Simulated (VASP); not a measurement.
Input:

```
CELL_PARAMETERS angstrom
      0.00000     2.93801     2.93801
      2.93801     0.00000     2.93801
      2.93801     2.93801     0.00000
ATOMIC_POSITIONS crystal
  Eu 0.00000 0.00000 0.00000
  S  0.50000 0.50000 0.50000
```

Computed with HSEsol screened hybrid, VASP's PBE PAW potentials (set 64) (plane waves; VASP). Settings: 520 eV cut-off, 6×6×6 Γ-centred mesh, Gaussian smearing of 0.050 eV, potentials Eu_2 S.

The 4f electrons are frozen in the core of the lanthanide potential, so 4f levels, which can set the real gap, and their magnetism are missing.

Give the stress tensor in GPa (positive for a compressed cell).

```
-3.33   0.00   0.00
 0.00  -3.33   0.00
 0.00   0.00  -3.33
```
The pressure is its mean diagonal, -3.33 GPa.

The compound is EuS in the rock salt structure. It was relaxed first. The cell's shape comes from a PBE relaxation.
